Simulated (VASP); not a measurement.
Wanted: the native input for a VASP 6.6.1 run.

```
Task                   : band structure
Functional             : revPBE
Potentials or basis    : VASP PAW PBE potentials, release 64 (Cs_sv, Re)
Cutoff                 : 520 eV
k mesh                 : 7 × 7 × 7
Occupations            : fermi-dirac, width 0.05 eV
Spin                   : no spin polarisation
Further INCAR settings : ALGO = Normal; EDIFF = 1e-07; NBANDS = 15
```

The structure of CsRe lies in POSCAR:

```
CsRe
1.0
    0.0000000000      3.4223023900      3.4223023900
    3.4223023900      0.0000000000      3.4223023900
    3.4223023900      3.4223023900      0.0000000000
Cs Re
1 1
Direct
    0.2500000000      0.2500000000      0.2500000000
    0.5000000000      0.5000000000      0.5000000000
```

The cell was built by a generator and needn't be a form met in nature.

The input as run:

INCAR

```
  ALGO = Normal
  EDIFF = 1E-7
  ENCUT = 520
  GGA = RE
  ISIF = 2
  ISMEAR = -1
  LASPH = T
  LCHARG = F
  LMAXMIX = 4
  LREAL = F
  LWAVE = F
  NBANDS = 15
  NELM = 100
  PREC = Accurate
  SIGMA = 0.05
```

KPOINTS

```
k-points
0
Gamma
  7 7 7
```

KPOINTS_OPT

```
path GXWKGLUWLK,UX
10
line-mode
reciprocal
 0.0000000000  0.0000000000  0.0000000000  G
 0.5000000000  0.0000000000  0.5000000000  X

 0.5000000000  0.0000000000  0.5000000000  X
 0.5000000000  0.2500000000  0.7500000000  W

 0.5000000000  0.2500000000  0.7500000000  W
 0.3750000000  0.3750000000  0.7500000000  K

 0.3750000000  0.3750000000  0.7500000000  K
 0.0000000000  0.0000000000  0.0000000000  G

 0.0000000000  0.0000000000  0.0000000000  G
 0.5000000000  0.5000000000  0.5000000000  L

 0.5000000000  0.5000000000  0.5000000000  L
 0.6250000000  0.2500000000  0.6250000000  U

 0.6250000000  0.2500000000  0.6250000000  U
 0.5000000000  0.2500000000  0.7500000000  W

 0.5000000000  0.2500000000  0.7500000000  W
 0.5000000000  0.5000000000  0.5000000000  L

 0.5000000000  0.5000000000  0.5000000000  L
 0.3750000000  0.3750000000  0.7500000000  K

 0.6250000000  0.2500000000  0.6250000000  U
 0.5000000000  0.0000000000  0.5000000000  X
```

Potentials or basis: VASP PAW PBE potentials, release 64 (Cs_sv, Re).

Run with:

```bash
$ cat potpaw_PBE.64/Cs_sv/POTCAR potpaw_PBE.64/Re/POTCAR > POTCAR
$ mpirun -np 1 vasp_std > vasp.out
```

It gave:

```yaml
Pressure: 0.1 GPa
Band_gap_along_the_path: none (metal or under the smearing width)
```

Caveat: the PAW data sets were made with another functional, which shifts forces and pressure a little; spin-orbit coupling is left out, which moves the levels of the heavy elements.

Run time: 91 s on 1 thread of Intel(R) Xeon(R) Platinum 8259CL CPU @ 2.50GHz (Skylake/Cascade Lake), with other jobs on the host, peak memory 0.22 GiB.
